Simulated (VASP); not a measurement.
# Settings for CH₂O: molecular dynamics at constant energy

CH₂O, molecule in box, 4 atoms in the cell. PBE, molecular dynamics; PAW potentials C, O, H (PBE set). VASP 6.6.1.

Wanted: spread of the conserved energy within 1 meV/atom.

Ensemble: NVE; Temperature set (K): 300; Hydrogen mass (amu): natural.

POSCAR:
```
H2CO
1.0
   11.0000000000      0.0000000000      0.0000000000
    0.0000000000     11.0000000000      0.0000000000
    0.0000000000      0.0000000000     11.0000000000
C O H
1 1 2
Direct
    0.4942363600      0.5263545500      0.5023000000
    0.5574000000      0.5760454500      0.5754454500
    0.4449636400      0.5774363600      0.4307363600
    0.4813727300      0.4263818200      0.5019181800
```

## Time step (fs)

| Time step (fs) | Spread of the conserved energy (meV/atom) | Time (s) |
|---|---|---|
| 3 | 13.6 | 53 |
| 2 | 3.7 | 64 |
| 1.5 | 1.9 | 65 |
| 1 | 0.7 | 70 |
| 0.75 | 0.4 | 94 |
| 0.5 | 0.2 | 121 |
| 0.25 (reference) | 0.1 | 198 |

## Question

The rows run from the loosest to the tightest. For each series: choose the loosest value from which every tighter one stays within the tolerance.

## Answer

- Time step (fs): 1

## All choices together

| Input | Spread of the conserved energy (meV/atom) | Time (s) |
|---|---|---|
| chosen settings | 0.7 | 70 |
| reference settings throughout | 0.1 | 198 |

The tolerance is met.

## The input

INCAR:
```
ALGO     = Normal         # electronic algorithm
ANDERSEN_PROB= 0.0          
EDIFF    = 1E-6           # SCF threshold, eV
ENCUT    = 400            # plane-wave cutoff, eV
GGA      = PE             # functional
IBRION   = 0              # ionic algorithm
ISIF     = 0              # what is computed and relaxed
ISMEAR   = 0              # smearing method
ISYM     = 0            
LASPH    = T              # aspherical terms in the spheres
LCHARG   = F              # write CHGCAR
LREAL    = Auto         
LWAVE    = F              # write WAVECAR
MDALGO   = 1            
NCORE    = 4            
NELM     = 60             # most SCF steps
NELMIN   = 4            
NSW      = 40             # ionic steps
POTIM    = 1.0            # step
PREC     = Normal         # precision mode
RANDOM_SEED= 244993 0 0   
SIGMA    = 0.05           # smearing width, eV
TEBEG    = 300           
```

KPOINTS:
```
k-points
0
Gamma
  1 1 1
```

Commands:
```
cat potpaw_PBE.64/C/POTCAR potpaw_PBE.64/O/POTCAR potpaw_PBE.64/H/POTCAR > POTCAR
mpirun -np 4 vasp_gam > vasp.out
```

Limits: 40 fs of 4 atoms are too short for converged averages.

The chosen input took VASP 6.6.1 70 s on 4 cores (Intel Xeon Platinum 8488C (Sapphire Rapids)), a shared host.

## An input that fails: time step far too long

VASP's message: ERROR FEXCP: supplied Exchange-correletion table is too small, maximal index : 4144.

Changed tags against the starting input:
```
- NSW = 80
- POTIM = 0.5
+ NSW = 20
+ POTIM = 5
```
